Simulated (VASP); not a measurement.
# Ni5C2 in VASP: single point with r2SCAN+rVV10

Aim: the single point of Ni5C2 with r2SCAN+rVV10.

All numbers are computed with VASP 6.6.1; they aren't measurements. Logs are shortened: lines on timing, memory, paths and dates and some standing lists are left out, and cuts for length are marked.

**1. The slab as given**

The cell holds a slab with vacuum, 7 atoms: a = 2.492 Å, b = 2.492 Å, c = 24.136 Å, α = 90.00°, β = 90.00°, γ = 120.00°.

The cell was built by a generator and needn't be a form met in nature.

**2. Single point, r2SCAN+rVV10, collinear spin, ferromagnetic start**

File INCAR:

```
SYSTEM = Ni5C2
ALGO = Normal ; BPARAM = 11.95
CPARAM = 0.0093 ; EDIFF = 1E-7
ENCUT = 520 ; ISIF = 2
ISMEAR = -1 ; ISPIN = 2
IVDW_NL = 2 ; LASPH = .TRUE.
LCHARG = .FALSE. ; LMAXMIX = 4
LMIXTAU = .TRUE. ; LORBIT = 11
LREAL = .FALSE. ; LUSE_VDW = .TRUE.
LWAVE = .FALSE. ; MAGMOM = 1 1 1 1 1 0 0
METAGGA = R2SCAN ; NELM = 100
PREC = Accurate ; SIGMA = 0.05
```

File KPOINTS:

```
k-points
0
G
  12 12 1
  0 0 0
```

File POSCAR:

```
Ni5C2
1.0
    2.4920000000      0.0000000000      0.0000000000
   -1.2460000000      2.1581353062      0.0000000000
    0.0000000000      0.0000000000     24.1360000000
Ni C
5 2
Direct
    0.0000000000      0.0000000000      0.2693072589
    0.3333333333      0.6666666667      0.3535797149
    0.6666666667      0.3333333333      0.4378521710
    0.0000000000      0.0000000000      0.5221246271
    0.3333333333      0.6666666667      0.6063970832
    0.3333333333      0.6666666667      0.7306927411
    0.6666666667      0.3333333333      0.7306927411
```

Potentials or basis: VASP PAW PBE potentials, release 64 (Ni, C).

Launch:

```bash
cat potpaw_PBE.64/Ni/POTCAR potpaw_PBE.64/C/POTCAR > POTCAR
mpirun -np 1 vasp_std > vasp.out
```

OUTCAR:

```text
SYSTEM = Ni5C2
   BPARAM = 11.95
   EDIFF = 1E-7
   ENCUT = 520
   ISIF = 2
   ISMEAR = -1
   ISPIN = 2
   IVDW_NL = 2
   LASPH = .TRUE.
   LORBIT = 11
   LREAL = .FALSE.
   METAGGA = R2SCAN
   NELM = 100
   PREC = Accurate

 ion  position               nearest neighbor table
   1  0.000  0.000  0.269-   2 2.49   2 2.49   2 2.49
   2  0.333  0.667  0.354-   1 2.49   1 2.49   1 2.49   3 2.49   3 2.49   3 2.49
   3  0.667  0.333  0.438-   2 2.49   4 2.49   2 2.49   4 2.49   4 2.49   2 2.49
   4  0.000  0.000  0.522-   3 2.49   5 2.49   3 2.49   5 2.49   3 2.49   5 2.49
   5  0.333  0.667  0.606-   4 2.49   4 2.49   4 2.49
   6  0.333  0.667  0.731-   7 1.44   7 1.44   7 1.44
   7  0.667  0.333  0.731-   6 1.44   6 1.44   6 1.44

  LATTYP: Found a hexagonal cell.
 ALAT       =     2.4920000000
 C/A-ratio  =     9.6853932584

  Lattice vectors:

 A1 = (   2.4920000000,   0.0000000000,   0.0000000000)
 A2 = (  -1.2460000000,   2.1581353062,   0.0000000000)
 A3 = (   0.0000000000,   0.0000000000,  24.1360000000)

Analysis of symmetry for initial positions (statically):
=====================================================================
 Subroutine PRICEL returns:
 Original cell was already a primitive cell.

 Routine SETGRP: Setting up the symmetry group for a
 hexagonal supercell.

 Subroutine GETGRP returns: Found  6 space group operations
 (whereof  6 operations were pure point group operations)
 out of a pool of 24 trial point group operations.

The static configuration has the point symmetry C_3v.

Analysis of symmetry for dynamics (positions and initial velocities):
=====================================================================
 Subroutine PRICEL returns:
 Original cell was already a primitive cell.

 Routine SETGRP: Setting up the symmetry group for a
 hexagonal supercell.

 Subroutine GETGRP returns: Found  6 space group operations
 (whereof  6 operations were pure point group operations)
 out of a pool of 24 trial point group operations.

The dynamic configuration has the point symmetry C_3v.

Analysis of structural, dynamic, and magnetic symmetry:
=====================================================================
 Subroutine PRICEL returns:
 Original cell was already a primitive cell.

 Routine SETGRP: Setting up the symmetry group for a
 hexagonal supercell.

 Subroutine GETGRP returns: Found  6 space group operations
 (whereof  6 operations were pure point group operations)
 out of a pool of 24 trial point group operations.

The overall configuration has the point symmetry C_3v.

 Subroutine INISYM returns: Found  6 space group operations
 (whereof  6 operations are pure point group operations),
 and found     1 'primitive' translations

----------------------------------------------------------------------------------------

                                     Primitive cell

  volume of cell :     129.8052

  direct lattice vectors                    reciprocal lattice vectors
     2.492000000  0.000000000  0.000000000     0.401284109  0.231681488  0.000000000
    -1.246000000  2.158135306  0.000000000     0.000000000  0.463362977  0.000000000
     0.000000000  0.000000000 24.136000000     0.000000000  0.000000000  0.041431886

  length of vectors
     2.492000000  2.492000000 24.136000000     0.463362977  0.463362977  0.041431886

  position of ions in fractional coordinates (direct lattice)
     0.000000000  0.000000000  0.269307259
     0.333333333  0.666666667  0.353579715
     0.666666667  0.333333333  0.437852171
     0.000000000  0.000000000  0.522124627
     0.333333333  0.666666667  0.606397083
     0.333333333  0.666666667  0.730692741
     0.666666667  0.333333333  0.730692741

  ion indices of the primitive-cell ions
   primitive index   ion index
                 1           1
                 2           2
                 3           3
                 4           4
                 5           5
                 6           6
                 7           7

[... 33 lines left out ...]
  0.416667  0.000000  0.000000      6.000000
[... 11 lines left out ...]
  0.333333  0.250000  0.000000     12.000000
  0.333333  0.333333  0.000000      2.000000
   k-points           NKPTS =     19   k-points in BZ     NKDIM =     19   number of bands    NBANDS=     37
   number of dos      NEDOS =    301   number of ions     NIONS =      7
   total plane-waves  NPLWV =  72000
   dimension x,y,z NGX =    20 NGY =   20 NGZ =  180
   dimension x,y,z NGXF=    40 NGYF=   40 NGZF=  360
   ions per type =               5   2
   NGX,Y,Z   is equivalent  to a cutoff of  13.34, 13.34, 12.40 a.u.
   NGXF,Y,Z  is equivalent  to a cutoff of  26.68, 26.68, 24.80 a.u.
 SYSTEM =  Ni5C2
   PREC   = accura    normal or accurate (medium, high low for compatibility)
   ISTART =      0    job   : 0-new  1-cont  2-samecut
   ICHARG =      2    charge: 1-file 2-atom 10-const
   ISPIN  =      2    spin polarized calculation?
   LNONCOLLINEAR =      F non collinear calculations
   LSORBIT =      F    spin-orbit coupling
   LASPH  =      T    aspherical Exc in radial PAW
   ENCUT  =  520.0 eV  38.22 Ry    6.18 a.u.   4.63  4.63 44.88*2*pi/ulx,y,z
   NELM   =    100;   NELMIN=  2; NELMDL= -5     # of ELM steps
   EDIFF  = 0.1E-06   stopping-criterion for ELM
   LREAL  =      F    real-space projection
   EDIFFG = 0.1E-05   stopping-criterion for IOM
   NSW    =      0    number of steps for IOM
   IBRION =     -1    ionic relax: 0-MD 1-quasi-New 2-CG
   NFREE  =      0    steps in history (QN), initial steepest desc. (CG)
   ISIF   =      2    stress and relaxation
   ISYM   =      2    0-nonsym 1-usesym 2-fastsym
   POTIM  = 0.5000    time-step for ionic-motion
   TEBEG  =    0.0;   TEEND  =   0.0 temperature during run
   PSTRESS=    0.0 pullay stress
   NELECT =      58.0000    total number of electrons
   NUPDOWN=      -1.0000    fix difference up-down
   EMIN   =  10.00;   EMAX   =-10.00  energy-range for DOS
   EFERMI =   0.00;   METHOD = LEGACY
   ISMEAR =    -1;   SIGMA  =   0.05  broadening in eV -4-tet -1-fermi 0-gaus
   EFERMI_NEDOS =   21; number of points for ismear=-14 and -15
   IALGO  =     38    algorithm
   IMIX   =      4    mixing-type and parameters
     AMIX     =   0.40;   BMIX     =  1.00
     AMIX_MAG =   1.60;   BMIX_MAG =  1.00
  volume/ion in A,a.u.               =      18.54       125.14
  Fermi-wavevector in a.u.,A,eV,Ry     =   1.251565  2.365115 21.312378  1.566416
  Thomas-Fermi vector in A             =   2.385507
   LORBIT       =     11    0 simple, 1 ext, 2 COOP (PROOUT), +10 PAW based schemes
   METAGGA = R2SCAN    functional components
   LHFCALC =     F    Hartree Fock is set to
   AEXX    =    0.0000 exact exchange contribution
   IVDW_NL    =     2    kernel type
   BPARAM     =11.9500
   IVDW    =     0    specifies the selected vdW correction
   LEPSILON=     F    determine dielectric tensor
   LRPA    =     F    only Hartree local field effects (RPA)
 spin polarized calculation
  energy-cutoff  :      520.00
  volume of cell :      129.81
 maximum number of plane-waves:      3531
 NGX is ok and might be reduce to    20
   NGX =  9   NGY =  9   NGZ = 89

 number of electron      58.0000015 magnetization       3.8226347

 Free energy of the ion-electron system (eV)
  ---------------------------------------------------
  ext. energy  EPLUGINS =         0.00000000
  ---------------------------------------------------
  free energy    TOTEN  =       -76.59375153 eV

  energy without entropy =      -76.55242204  energy(sigma->0) =      -76.57308679

 E-fermi :   2.6737     XC(G=0):  -8.2047

 val. band max:        2.6717636610   @ k =   0.0833  -0.0000   0.0000
 cond. band min:       2.6759272521   @ k =   0.1667   0.1667   0.0000
 fundamental gap:      0.0041635911
 Fermi energy:         2.6736963928

 spin component 1

 k-point     1 :       0.0000    0.0000    0.0000
  band No.  band energies     occupation
      1     -18.3177      1.00000
      2      -6.4405      1.00000
      3      -5.9960      1.00000
      4      -5.3701      1.00000
      5      -4.0258      1.00000
      6      -2.9437      1.00000
[... 749 lines left out ...]
     36       8.4811      0.00000
     37       9.6271      0.00000
 Fermi energy:         2.6736963928

 spin component 2

 k-point     1 :       0.0000    0.0000    0.0000
  band No.  band energies     occupation
      1     -18.3131      1.00000
      2      -6.7000      1.00000
      3      -6.0638      1.00000
      4      -5.5748      1.00000
      5      -4.1816      1.00000
      6      -2.8152      1.00000
[... 749 lines left out ...]
     36       8.7901      0.00000
     37      10.0129      0.00000

------------------------ aborting loop because EDIFF is reached ----------------------------------------

  FORCE on cell =-STRESS in cart. coord.  units (eV):
  Direction    XX          YY          ZZ          XY          YZ          ZX
  --------------------------------------------------------------------------------------
  -------------------------------------------------------------------------------------
  Total       -5.8230383     -5.8230383     -2.8734147      0.0000000      0.0000000      0.0000000
  in kB      -71.8734060    -71.8734060    -35.4663822      0.0000000      0.0000000      0.0000000
  external PRESSURE =     -59.7377314 kB  Pullay stress =       0.0000000 kB

 VOLUME and BASIS-vectors are now :
 -----------------------------------------------------------------------------
  energy-cutoff  :      520.00
  volume of cell :      129.81
      direct lattice vectors                 reciprocal lattice vectors
     2.492000000  0.000000000  0.000000000     0.401284109  0.231681488  0.000000000
    -1.246000000  2.158135306  0.000000000     0.000000000  0.463362977  0.000000000
     0.000000000  0.000000000 24.136000000     0.000000000  0.000000000  0.041431886

 POSITION                                       TOTAL-FORCE (eV/Angst)
 -----------------------------------------------------------------------------------
      0.00000      0.00000      6.50000         0.000000     -0.000000      0.376416
     -0.00000      1.43876      8.53400        -0.000000     -0.000000     -0.149920
      1.24600      0.71938     10.56800        -0.000000      0.000000      0.011874
      0.00000      0.00000     12.60200         0.000000     -0.000000      0.144119
     -0.00000      1.43876     14.63600         0.000000     -0.000000     -0.351318
     -0.00000      1.43876     17.63600         0.000000     -0.000000     -0.041667
      1.24600      0.71938     17.63600        -0.000000      0.000000      0.010496
 -----------------------------------------------------------------------------------
    total drift:                                0.000004     -0.000003     -0.013803

  FREE ENERGIE OF THE ION-ELECTRON SYSTEM (eV)
  ---------------------------------------------------
  free  energy   TOTEN  =       -76.5937515336 eV

  energy  without entropy=      -76.5524220406  energy(sigma->0) =      -76.57308679

 total charge

# of ion       s       p       d       tot
------------------------------------------
    1        0.504   0.399   8.294   9.197
    2        0.509   0.516   8.291   9.316
    3        0.511   0.512   8.322   9.346
    4        0.509   0.516   8.289   9.314
    5        0.504   0.402   8.312   9.218
    6        0.867   1.746   0.000   2.613
    7        0.869   1.739   0.000   2.607
--------------------------------------------------
tot          4.272   5.830  41.508  51.610

 magnetization (x)

# of ion       s       p       d       tot
------------------------------------------
    1       -0.007  -0.039   0.854   0.808
    2       -0.007  -0.046   0.874   0.821
    3       -0.014  -0.049   0.755   0.692
    4       -0.007  -0.046   0.880   0.828
    5       -0.006  -0.039   0.829   0.784
    6       -0.001  -0.009   0.000  -0.010
    7        0.001   0.012   0.000   0.014
--------------------------------------------------
tot         -0.040  -0.215   4.191   3.936
```

Run time: 32 min. Hardware: 1 thread of Intel Xeon 6975P-C (Granite Rapids), shared host; peak memory 0.71 GiB.

What came out:

| Item | Value |
| --- | --- |
| Free energy | -76.5938 eV |
| Largest force | 0.376 eV/Å |
| Band gap on the k mesh | none (metal or under the smearing width) |
| Net moment | 3.82 μB per cell |
| Site moments | Ni +0.81, +0.82, +0.69, +0.83, +0.78; C -0.01, +0.01 μB |
| Valence electrons inside the program's atomic spheres | Ni 9.20, 9.32, 9.35, 9.31, 9.22; C 2.61 |

Forces in eV/Å, atoms in the order of the input:
```
Ni   0.000  0.000  0.376
Ni   0.000  0.000 -0.150
Ni   0.000  0.000  0.012
Ni   0.000  0.000  0.144
Ni   0.000  0.000 -0.351
C    0.000  0.000 -0.042
C    0.000  0.000  0.010
```

Levels at points of the mesh, in eV from the Fermi level:
Spin up:
```csv
k point,band 29,band 30,band 31,band 32,band 33,band 34
"(0.00, 0.00, 0.00)",-1.39,-1.22,-1.22,-1.12,-1.12,-0.61
"(0.50, 0.00, 0.00)",-0.87,0.14,0.97,1.52,2.14,2.45
```
Spin down:
```csv
k point,band 23,band 24,band 25,band 26,band 27,band 28,band 29,band 30,band 31,band 32
"(0.00, 0.00, 0.00)",-1.29,-0.86,-0.86,-0.76,-0.76,-0.63,-0.63,-0.28,-0.01,-0.01
"(0.50, 0.00, 0.00)",-0.34,0.26,0.33,0.36,0.46,0.53,0.57,0.61,1.18,1.80
```

Caveat: the PAW data sets were made with another functional, which shifts forces and pressure a little.
